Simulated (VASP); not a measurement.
Elastic constants (GPa) of a crystal from PBEsol GGA, VASP's PBE PAW potentials (set 64) in VASP 6.6.1:

```csv
,xx,yy,zz,yz,xz,xy
xx,13.4,12.2,12.2,0.0,0.0,0.0
yy,12.2,13.4,12.2,0.0,0.0,0.0
zz,12.2,12.2,13.4,0.0,0.0,0.0
yz,0.0,0.0,0.0,10.1,0.0,0.0
xz,0.0,0.0,0.0,0.0,10.1,0.0
xy,0.0,0.0,0.0,0.0,0.0,10.1
```

The crystal is a soft metal, run on one 7×7×7 k-mesh with 0.05 eV Gaussian smearing. The small difference C11 − C12 is sensitive to both, and its convergence wasn't tested.

### Question
Work out the Voigt, Reuss and Hill moduli, Young's modulus and Poisson's ratio.

### Answer
All eigenvalues are positive (smallest 1.2 GPa), so this tensor meets the Born criteria, though narrowly: a small mesh error in C11 − C12 could change the verdict. K_V = (C11+C22+C33+2(C12+C13+C23))/9 = (40.2 + 2×36.6)/9 = 12.6 GPa; G_V = (40.2 − 36.6 + 3×30.3)/15 = 6.3 GPa. From the compliances, K_R = 12.6 GPa and G_R = 1.4 GPa. Hill: K = 12.6 GPa, G = 3.8 GPa, E = 9KG/(3K+G) = 10.5 GPa, ν = (3K−2G)/(2(3K+G)) = 0.362. K/G = 3.28, above Pugh's 1.75; universal anisotropy A^U = 17.87. G_R, and with it G, E, ν and above all A^U, hangs on the small C11 − C12, so these values are only as good as the mesh.

### Question
With a density of 2.82 g/cm³, what are the mean sound speeds?

### Answer
v_l = √((K+4G/3)/ρ) = 2.51 km/s and v_t = √(G/ρ) = 1.17 km/s. The crystal is Sr (fcc), cubic.

The compound is Sr in the fcc structure. It was relaxed first, which changed the volume by -8 %.
